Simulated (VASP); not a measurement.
All values below come from PBE GGA, VASP's PBE PAW potentials (set 64) (plane waves; VASP).

A VASP calculation is set up with these files.

**KPOINTS**
```
Automatic mesh
0
Gamma
7 7 7
0 0 0
```

### POSCAR
```
RuSi
1
    4.5961300000     0.0000000000     0.0000000000
    0.0000000000     4.5961300000     0.0000000000
    0.0000000000     0.0000000000     4.5961300000
Si Ru
4 4
Direct
  0.1730000000   0.3450090000   0.6643600000
  0.6561130000   0.1709180000   0.3449740000
  0.8358490000   0.8416110000   0.8272920000
  0.3435630000   0.6630550000   0.1625950000
  0.8766750000   0.6259330000   0.3646930000
  0.3712150000   0.8739410000   0.6372150000
  0.1194780000   0.1051150000   0.1306680000
  0.6241070000   0.3744170000   0.8682020000
```

**INCAR**
```
ALGO=Normal
EDIFF=1E-6
ENCUT=300
GGA=PE
ISIF=2
ISMEAR=-1
LASPH=.TRUE.
LCHARG=.FALSE.
LMAXMIX=4
LREAL=.FALSE.
LWAVE=.FALSE.
NELM=100
PREC=Accurate
SIGMA=0.05
SYSTEM=RuSi
```

POTCAR, in this order: Si Ru_pv (PBE.64 set). Program: vasp_std.

The run wrote:

### OSZICAR
```
       N       E                     dE             d eps       ncg     rms          rms(c)
DAV:   1     0.534696402200E+03    0.53470E+03   -0.30677E+04 17176   0.114E+03
DAV:   2    -0.389946734273E+02   -0.57369E+03   -0.55962E+03 16278   0.390E+02
DAV:   3    -0.652387651071E+02   -0.26244E+02   -0.25821E+02 17361   0.790E+01
DAV:   4    -0.656992801973E+02   -0.46052E+00   -0.45953E+00 17496   0.992E+00
DAV:   5    -0.657093646301E+02   -0.10084E-01   -0.10081E-01 18878   0.139E+00    0.386E+01
DAV:   6    -0.630642943576E+02    0.26451E+01   -0.19207E+01 16805   0.255E+01    0.962E+00
DAV:   7    -0.627136767647E+02    0.35062E+00   -0.23280E+00 16875   0.890E+00    0.879E+00
DAV:   8    -0.626337504169E+02    0.79926E-01   -0.53755E-01 16915   0.573E+00    0.159E+00
DAV:   9    -0.626089643317E+02    0.24786E-01   -0.17283E-01 16928   0.385E+00    0.607E-01
DAV:  10    -0.626074201509E+02    0.15442E-02   -0.87270E-03 16960   0.775E-01    0.371E-01
DAV:  11    -0.626073603383E+02    0.59813E-04   -0.34101E-03 17167   0.516E-01    0.168E-01
DAV:  12    -0.626071419729E+02    0.21837E-03   -0.16046E-03 17165   0.433E-01    0.627E-02
DAV:  13    -0.626071159791E+02    0.25994E-04   -0.13618E-04 17119   0.103E-01    0.343E-02
DAV:  14    -0.626071154758E+02    0.50329E-06   -0.19599E-05 17150   0.407E-02    0.785E-03
DAV:  15    -0.626071149200E+02    0.55583E-06   -0.54315E-06 12633   0.245E-02
   1 F= -.62607115E+02 E0= -.62602147E+02  d E =-.993571E-02
```

### OUTCAR
```
------------------------ aborting loop because EDIFF is reached ----------------------------------------
  FORCE on cell =-STRESS in cart. coord.  units (eV):
  Direction    XX          YY          ZZ          XY          YZ          ZX
  --------------------------------------------------------------------------------------
  Total       16.9228041     18.9028711     16.1996473      0.4182960      0.6640114      0.8767560
  in kB      279.2582402    311.9330865    267.3247872      6.9026736     10.9574428     14.4681310
  external PRESSURE =     286.1720380 kB  Pullay stress =       0.0000000 kB
  volume of cell :       97.09
      direct lattice vectors                 reciprocal lattice vectors
     4.596130000  0.000000000  0.000000000     0.217574351  0.000000000  0.000000000
     0.000000000  4.596130000  0.000000000     0.000000000  0.217574351  0.000000000
     0.000000000  0.000000000  4.596130000     0.000000000  0.000000000  0.217574351
 POSITION                                       TOTAL-FORCE (eV/Angst)
 -----------------------------------------------------------------------------------
      0.79513      1.58571      3.05348        -1.244371     -0.096740     -0.109676
      3.01558      0.78556      1.58555        -0.054077     -0.646480     -0.315903
      3.84167      3.86815      3.80234         0.215213     -0.196671      0.209166
      1.57906      3.04749      0.74731         0.249744     -0.584160      0.169419
      4.02931      2.87687      1.67618        -0.654529     -0.080796      0.243038
      1.70615      4.01675      2.92872        -0.699271     -0.545233     -0.724978
      0.54914      0.48312      0.60057         0.892193      3.093163      0.355623
      2.86848      1.72087      3.99037         1.295098     -0.943083      0.173311
 -----------------------------------------------------------------------------------
    total drift:                                0.000865      0.000973      0.000392
  FREE ENERGIE OF THE ION-ELECTRON SYSTEM (eV)
  ---------------------------------------------------
  free  energy   TOTEN  =       -62.6071149200 eV

  energy  without entropy=      -62.5971792051  energy(sigma->0) =      -62.60214706
```
(Selected blocks of OUTCAR.)

**OUTCAR**
```
 val. band max:       13.5347817806   @ k =   0.0000   0.0000   0.2857

 cond. band min:      13.7011312340   @ k =  -0.2857   0.2857   0.0000


 Fermi energy:        13.6090450653

 k-point     1 :       0.0000    0.0000    0.0000
  band No.  band energies     occupation
      1     -29.6441      2.00000
      2     -29.5950      2.00000
      3     -29.5829      2.00000
      4     -29.4545      2.00000
      5     -29.4277      2.00000
      6     -29.4167      2.00000
      7     -29.3611      2.00000
      8     -29.2409      2.00000
      9     -29.2033      2.00000
     10     -29.1677      2.00000
     11     -29.1375      2.00000
     12     -29.0918      2.00000
     13       0.4167      2.00000
     14       4.6036      2.00000
     15       4.7649      2.00000
     16       4.8515      2.00000
     17       7.5584      2.00000
     18       7.5895      2.00000
     19       7.7086      2.00000
     20       8.3765      2.00000
     21       8.5588      2.00000
     22       8.5789      2.00000
     23       8.6490      2.00000
     24       9.3453      2.00000
     25       9.4160      2.00000
     26       9.4502      2.00000
     27       9.4652      2.00000
     28       9.5976      2.00000
     29      10.6940      2.00000
     30      10.8518      2.00000
     31      10.9153      2.00000
     32      12.8919      2.00000
     33      12.9183      2.00000
     34      12.9852      1.99999
     35      13.1732      1.99967
     36      13.2196      1.99917
     37      14.5293      0.00000
     38      14.6711      0.00000
     39      14.8082      0.00000
     40      16.8251      0.00000
     41      17.0239      0.00000
     42      17.1390      0.00000
     43      18.1422      0.00000

 k-point     2 :       0.1429    0.0000    0.0000
  band No.  band energies     occupation
      1     -29.6504      2.00000
      2     -29.6108      2.00000
      3     -29.5550      2.00000
      4     -29.4746      2.00000
      5     -29.4388      2.00000
...
```

At this cut-off the stress carries a Pulay error, which pulls relaxed volumes low.

The structure is a typed RuSi crystal. The cell was not relaxed at this level, atoms are displaced from their ideal sites.
